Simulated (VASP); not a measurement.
# BaMgH4 (P6/mmm) in VASP: single point with PBEsol

Aim: the single point of BaMgH4 with PBEsol.

Everything below comes from runs of VASP 6.6.1. Logs are shortened: lines on timing, memory, paths and dates and some standing lists are left out, and cuts for length are marked.

## 1. The cell of the first run

The structure is hexagonal, space group P6/mmm (No. 191). The conventional cell has a = 5.226 Å, b = 5.226 Å, c = 11.895 Å, α = 90.00°, β = 90.00°, γ = 120.00°. Ba (site symmetry 6/mmm) has 6 H at 3.02 Å within 4.0 Å. Within 3.8 Å of Ba (site symmetry 6/mmm) lie 12 H at 2.87 Å and 6 Mg at 3.02 Å. Within 2.5 Å of Mg (site symmetry -6m2) lie 6 H at 1.92 Å. H (site symmetry -6m2) has 3 Ba at 3.02 Å and 3 H at 3.02 Å within 4.0 Å. H (site symmetry 2mm) has 2 Mg at 1.92 Å and 1 H at 2.36 Å within 2.5 Å.

## 2. Single point, PBEsol

File INCAR:

```
ALGO = Normal
EDIFF = 1E-6
ENCUT = 840
GGA = PS
GGA_COMPAT = F
ISIF = 2
ISMEAR = 0
LASPH = T
LCHARG = F
LREAL = F
LWAVE = F
NBANDS = 36
NELM = 120
PREC = Accurate
SIGMA = 0.1
```

File KPOINTS:

```
k-points
0
Gamma
  6 6 4
```

File POSCAR:

```
BaMgH4
1.0
    5.2255399477      0.0000000000      0.0000000000
   -2.6127699738      4.5254503432      0.0000000000
    0.0000000000      0.0000000000     11.8954844467
Ba Mg H
2 2 8
Direct
    0.0000000000      0.0000000000      0.0000000000
    0.0000000000      0.0000000000      0.5000000000
    0.3333333333      0.6666666667      0.5000000000
    0.6666666667      0.3333333333      0.5000000000
    0.3333333333      0.6666666667      0.0000000000
    0.6666666667      0.3333333333      0.0000000000
    0.5000000000      0.0000000000      0.4006857189
    0.5000000000      0.5000000000      0.4006857189
    0.0000000000      0.5000000000      0.4006857189
    0.0000000000      0.5000000000      0.5993142811
    0.5000000000      0.5000000000      0.5993142811
    0.5000000000      0.0000000000      0.5993142811
```

Potentials or basis: VASP PAW PBE potentials, release 64 (Ba_sv, Mg_sv, H).

Command:

```bash
cat potpaw_PBE.64/Ba_sv/POTCAR potpaw_PBE.64/Mg_sv/POTCAR potpaw_PBE.64/H/POTCAR > POTCAR
mpirun -np 1 vasp_std > vasp.out
```

OUTCAR:

```text
EDIFF = 1E-6
   ENCUT = 840
   GGA = PS
   ISIF = 2
   ISMEAR = 0
   LASPH = T
   LREAL = F
   NELM = 120
   PREC = Accurate

 ion  position               nearest neighbor table
   1  0.000  0.000  0.000-
   2  0.000  0.000  0.500-   3 3.02   4 3.02   3 3.02   4 3.02   4 3.02   3 3.02
   3  0.333  0.667  0.500-   2 3.02   2 3.02   2 3.02
   4  0.667  0.333  0.500-   2 3.02   2 3.02   2 3.02
   5  0.333  0.667  0.000-
   6  0.667  0.333  0.000-
   7  0.500  0.000  0.401-
   8  0.500  0.500  0.401-
   9  0.000  0.500  0.401-
  10  0.000  0.500  0.599-
  11  0.500  0.500  0.599-
  12  0.500  0.000  0.599-

  LATTYP: Found a hexagonal cell.
 ALAT       =     5.2255399477
 C/A-ratio  =     2.2764124982

  Lattice vectors:

 A1 = (   5.2255399477,   0.0000000000,   0.0000000000)
 A2 = (  -2.6127699738,   4.5254503432,   0.0000000000)
 A3 = (   0.0000000000,   0.0000000000,  11.8954844467)

Analysis of symmetry for initial positions (statically):
=====================================================================
 Subroutine PRICEL returns:
 Original cell was already a primitive cell.

 Routine SETGRP: Setting up the symmetry group for a
 hexagonal supercell.

 Subroutine GETGRP returns: Found 24 space group operations
 (whereof 24 operations were pure point group operations)
 out of a pool of 24 trial point group operations.

The static configuration has the point symmetry D_6h.

Analysis of symmetry for dynamics (positions and initial velocities):
=====================================================================
 Subroutine PRICEL returns:
 Original cell was already a primitive cell.

 Routine SETGRP: Setting up the symmetry group for a
 hexagonal supercell.

 Subroutine GETGRP returns: Found 24 space group operations
 (whereof 24 operations were pure point group operations)
 out of a pool of 24 trial point group operations.

The dynamic configuration has the point symmetry D_6h.

 Subroutine INISYM returns: Found 24 space group operations
 (whereof 24 operations are pure point group operations),
 and found     1 'primitive' translations

----------------------------------------------------------------------------------------

                                     Primitive cell

  volume of cell :     281.3035

  direct lattice vectors                    reciprocal lattice vectors
     5.225539948  0.000000000  0.000000000     0.191367784  0.110486242  0.000000000
    -2.612769974  4.525450343  0.000000000     0.000000000  0.220972483  0.000000000
     0.000000000  0.000000000 11.895484447     0.000000000  0.000000000  0.084065513

  length of vectors
     5.225539948  5.225539948 11.895484447     0.220972483  0.220972483  0.084065513

  position of ions in fractional coordinates (direct lattice)
     0.000000000  0.000000000  0.000000000
     0.000000000  0.000000000  0.500000000
     0.333333333  0.666666667  0.500000000
     0.666666667  0.333333333  0.500000000
     0.333333333  0.666666667  0.000000000
     0.666666667  0.333333333  0.000000000
     0.500000000  0.000000000  0.400685719
     0.500000000  0.500000000  0.400685719
     0.000000000  0.500000000  0.400685719
     0.000000000  0.500000000  0.599314281
     0.500000000  0.500000000  0.599314281
     0.500000000  0.000000000  0.599314281

  ion indices of the primitive-cell ions
   primitive index   ion index
                 1           1
                 2           2
                 3           3
                 4           4
                 5           5
                 6           6
                 7           7
                 8           8
                 9           9
                10          10
                11          11
                12          12

----------------------------------------------------------------------------------------

 KPOINTS: k-points

Automatic generation of k-mesh.
 Grid dimensions read from file:
 generate k-points for:    6    6    4

 Generating k-lattice:

  Cartesian coordinates                     Fractional coordinates (reciprocal lattice)
     0.031894631  0.018414374  0.000000000     0.166666667 -0.000000000  0.000000000
     0.000000000  0.036828747  0.000000000     0.000000000  0.166666667  0.000000000
     0.000000000  0.000000000  0.021016378     0.000000000  0.000000000  0.250000000

  Length of vectors
     0.036828747  0.036828747  0.021016378

  Shift w.r.t. Gamma in fractional coordinates (k-lattice)
     0.000000000  0.000000000  0.000000000

 Subroutine IBZKPT returns following result:
 ===========================================

 Found     21 irreducible k-points:

 Following reciprocal coordinates:
            Coordinates               Weight
  0.000000  0.000000  0.000000      1.000000
  0.166667  0.000000  0.000000      6.000000
  0.333333 -0.000000  0.000000      6.000000
  0.500000  0.000000  0.000000      3.000000
  0.166667  0.166667  0.000000      6.000000
  0.333333  0.166667  0.000000     12.000000
[... 13 lines left out ...]
  0.333333  0.166667  0.500000     12.000000
  0.333333  0.333333  0.500000      2.000000
   k-points           NKPTS =     21   k-points in BZ     NKDIM =     21   number of bands    NBANDS=     36
   number of dos      NEDOS =    301   number of ions     NIONS =     12
   total plane-waves  NPLWV = 280000
   dimension x,y,z NGX =    50 NGY =   50 NGZ =  112
   dimension x,y,z NGXF=   100 NGYF=  100 NGZF=  224
   ions per type =               2   2   8
   NGX,Y,Z   is equivalent  to a cutoff of  15.91, 15.91, 15.65 a.u.
   NGXF,Y,Z  is equivalent  to a cutoff of  31.81, 31.81, 31.31 a.u.
 SYSTEM =  unknown system
   PREC   = accura    normal or accurate (medium, high low for compatibility)
   ISTART =      0    job   : 0-new  1-cont  2-samecut
   ICHARG =      2    charge: 1-file 2-atom 10-const
   ISPIN  =      1    spin polarized calculation?
   LNONCOLLINEAR =      F non collinear calculations
   LSORBIT =      F    spin-orbit coupling
   LASPH  =      T    aspherical Exc in radial PAW
   ENCUT  =  840.0 eV  61.74 Ry    7.86 a.u.  12.35 12.35 28.11*2*pi/ulx,y,z
   NELM   =    120;   NELMIN=  2; NELMDL= -5     # of ELM steps
   EDIFF  = 0.1E-05   stopping-criterion for ELM
   LREAL  =      F    real-space projection
   EDIFFG = 0.1E-04   stopping-criterion for IOM
   NSW    =      0    number of steps for IOM
   IBRION =     -1    ionic relax: 0-MD 1-quasi-New 2-CG
   NFREE  =      0    steps in history (QN), initial steepest desc. (CG)
   ISIF   =      2    stress and relaxation
   ISYM   =      2    0-nonsym 1-usesym 2-fastsym
   POTIM  = 0.5000    time-step for ionic-motion
   TEBEG  =    0.0;   TEEND  =   0.0 temperature during run
   PSTRESS=    0.0 pullay stress
   NELECT =      48.0000    total number of electrons
   NUPDOWN=      -1.0000    fix difference up-down
   EMIN   =  10.00;   EMAX   =-10.00  energy-range for DOS
   EFERMI =   0.00;   METHOD = LEGACY
   ISMEAR =     0;   SIGMA  =   0.10  broadening in eV -4-tet -1-fermi 0-gaus
   EFERMI_NEDOS =   21; number of points for ismear=-14 and -15
   IALGO  =     38    algorithm
   IMIX   =      4    mixing-type and parameters
     AMIX     =   0.40;   BMIX     =  1.00
     AMIX_MAG =   1.60;   BMIX_MAG =  1.00
  volume/ion in A,a.u.               =      23.44       158.19
  Fermi-wavevector in a.u.,A,eV,Ry     =   0.908023  1.715915 11.218083  0.824506
  Thomas-Fermi vector in A             =   2.031900
   LORBIT       =      0    0 simple, 1 ext, 2 COOP (PROOUT), +10 PAW based schemes
   GGA     = PS    functional components
   LHFCALC =     F    Hartree Fock is set to
   AEXX    =    0.0000 exact exchange contribution
   IVDW    =     0    specifies the selected vdW correction
   LEPSILON=     F    determine dielectric tensor
   LRPA    =     F    only Hartree local field effects (RPA)
 non-spin polarized calculation
 Gauss-broadening in eV      SIGMA  =   0.10
  energy-cutoff  :      840.00
  volume of cell :      281.30
 maximum number of plane-waves:     15597
 NGX is ok and might be reduce to    50
   NGX = 25   NGY = 25   NGZ = 57

 number of electron      47.9999980 magnetization

 Free energy of the ion-electron system (eV)
  ---------------------------------------------------
  ext. energy  EPLUGINS =         0.00000000
  ---------------------------------------------------
  free energy    TOTEN  =       -33.17536726 eV

  energy without entropy =      -33.16787005  energy(sigma->0) =      -33.17161866

 E-fermi :   0.0104     XC(G=0):  -6.1398

 val. band max:       -0.0992336112   @ k =   0.1667   0.0000   0.5000
 cond. band min:       0.0164599657   @ k =   0.5000   0.0000   0.0000
 fundamental gap:      0.1156935770
 Fermi energy:         0.0103643666

 k-point     1 :       0.0000    0.0000    0.0000
  band No.  band energies     occupation
      1     -76.0378      2.00000
      2     -76.0341      2.00000
      3     -43.0413      2.00000
      4     -43.0412      2.00000
      5     -43.0156      2.00000
      6     -43.0156      2.00000
[... 28 lines left out ...]
     35       3.9193      0.00000
     36       3.9193      0.00000

 k-point     2 :       0.1667    0.0000    0.0000
  band No.  band energies     occupation
      1     -76.0376      2.00000
      2     -76.0343      2.00000
      3     -43.0418      2.00000
      4     -43.0400      2.00000
      5     -43.0169      2.00000
      6     -43.0150      2.00000
[... 28 lines left out ...]
     35       3.5368      0.00000
     36       3.5869      0.00000

 k-point     3 :       0.3333   -0.0000    0.0000
  band No.  band energies     occupation
      1     -76.0370      2.00000
      2     -76.0349      2.00000
      3     -43.0428      2.00000
      4     -43.0369      2.00000
      5     -43.0201      2.00000
      6     -43.0141      2.00000
[... 28 lines left out ...]
     35       3.8389      0.00000
     36       4.0408      0.00000

 k-point     4 :       0.5000    0.0000    0.0000
  band No.  band energies     occupation
      1     -76.0366      2.00000
      2     -76.0354      2.00000
      3     -43.0432      2.00000
      4     -43.0349      2.00000
      5     -43.0222      2.00000
      6     -43.0136      2.00000
[... 28 lines left out ...]
     35       4.2731      0.00000
     36       4.4056      0.00000

 k-point     5 :       0.1667    0.1667    0.0000
  band No.  band energies     occupation
      1     -76.0372      2.00000
      2     -76.0347      2.00000
      3     -43.0427      2.00000
      4     -43.0375      2.00000
      5     -43.0195      2.00000
      6     -43.0141      2.00000
[... 538 lines left out ...]
 k-point    19 :       0.1667    0.1667    0.5000
  band No.  band energies     occupation
      1     -76.0372      2.00000
      2     -76.0347      2.00000
      3     -43.0428      2.00000
      4     -43.0375      2.00000
      5     -43.0195      2.00000
      6     -43.0141      2.00000
[... 28 lines left out ...]
     35       3.7817      0.00000
     36       4.3495      0.00000

 k-point    20 :       0.3333    0.1667    0.5000
  band No.  band energies     occupation
      1     -76.0366      2.00000
      2     -76.0353      2.00000
      3     -43.0438      2.00000
      4     -43.0337      2.00000
      5     -43.0233      2.00000
      6     -43.0132      2.00000
[... 28 lines left out ...]
     35       4.1631      0.00000
     36       4.2865      0.00000

 k-point    21 :       0.3333    0.3333    0.5000
  band No.  band energies     occupation
      1     -76.0359      2.00000
      2     -76.0359      2.00000
      3     -43.0445      2.00000
      4     -43.0284      2.00000
      5     -43.0284      2.00000
      6     -43.0127      2.00000
[... 28 lines left out ...]
     35       4.3774      0.00000
     36       4.3774      0.00000

------------------------ aborting loop because EDIFF is reached ----------------------------------------

  FORCE on cell =-STRESS in cart. coord.  units (eV):
  Direction    XX          YY          ZZ          XY          YZ          ZX
  --------------------------------------------------------------------------------------
  -------------------------------------------------------------------------------------
  Total        0.6025986      0.6025986      0.4654078      0.0000000      0.0000000     -0.0000000
  in kB        3.4321289      3.4321289      2.6507521      0.0000000      0.0000000     -0.0000000
  external PRESSURE =       3.1716699 kB  Pullay stress =       0.0000000 kB

 VOLUME and BASIS-vectors are now :
 -----------------------------------------------------------------------------
  energy-cutoff  :      840.00
  volume of cell :      281.30
      direct lattice vectors                 reciprocal lattice vectors
     5.225539948  0.000000000  0.000000000     0.191367784  0.110486242  0.000000000
    -2.612769974  4.525450343  0.000000000     0.000000000  0.220972483  0.000000000
     0.000000000  0.000000000 11.895484447     0.000000000  0.000000000  0.084065513

 POSITION                                       TOTAL-FORCE (eV/Angst)
 -----------------------------------------------------------------------------------
      0.00000      0.00000      0.00000        -0.000000      0.000000      0.000000
      0.00000      0.00000      5.94774        -0.000000      0.000000      0.000000
     -0.00000      3.01697      5.94774        -0.000000     -0.000000      0.000000
      2.61277      1.50848      5.94774         0.000000      0.000000      0.000000
     -0.00000      3.01697      0.00000        -0.000000      0.000000      0.000000
      2.61277      1.50848      0.00000        -0.000000      0.000000      0.000000
      2.61277      0.00000      4.76635        -0.000000     -0.000000     -0.039379
      1.30638      2.26273      4.76635        -0.000000     -0.000000     -0.039379
     -1.30638      2.26273      4.76635        -0.000000     -0.000000     -0.039379
     -1.30638      2.26273      7.12913        -0.000000      0.000000      0.039379
      1.30638      2.26273      7.12913        -0.000000      0.000000      0.039379
      2.61277      0.00000      7.12913        -0.000000      0.000000      0.039379
 -----------------------------------------------------------------------------------
    total drift:                                0.000000      0.000000      0.000000

  FREE ENERGIE OF THE ION-ELECTRON SYSTEM (eV)
  ---------------------------------------------------
  free  energy   TOTEN  =       -33.1753672626 eV

  energy  without entropy=      -33.1678700546  energy(sigma->0) =      -33.17161866
```

Wall time 8 min (1 thread of AMD EPYC 7R13 (Zen 3), shared host); peak memory 0.8 GiB.

What came out:

```yaml
Free_energy: -33.1754 eV
Pressure: 0.3 GPa
Largest_force: 0.039 eV/Å
Band_gap_on_the_k_mesh: zero (bands 24 and 25 overlap by 0.20 eV)
```

Forces on the atoms (eV/Å):
```
Ba   0.000  0.000  0.000
Ba   0.000  0.000  0.000
Mg   0.000  0.000  0.000
Mg   0.000  0.000  0.000
H    0.000  0.000  0.000
H    0.000  0.000  0.000
H    0.000  0.000 -0.039
H    0.000  0.000 -0.039
H    0.000  0.000 -0.039
H    0.000  0.000  0.039
H    0.000  0.000  0.039
H    0.000  0.000  0.039
```

Stress tensor (GPa, compression positive):
```
0.34 0.00 0.00
0.00 0.34 0.00
0.00 0.00 0.27
```

Caveat: the PAW data sets were made with another functional, which shifts forces and pressure a little; spin-orbit coupling is left out, which moves the levels of the heavy elements.

The gap in the log of VASP goes by the Fermi energy; the results here count the filled bands.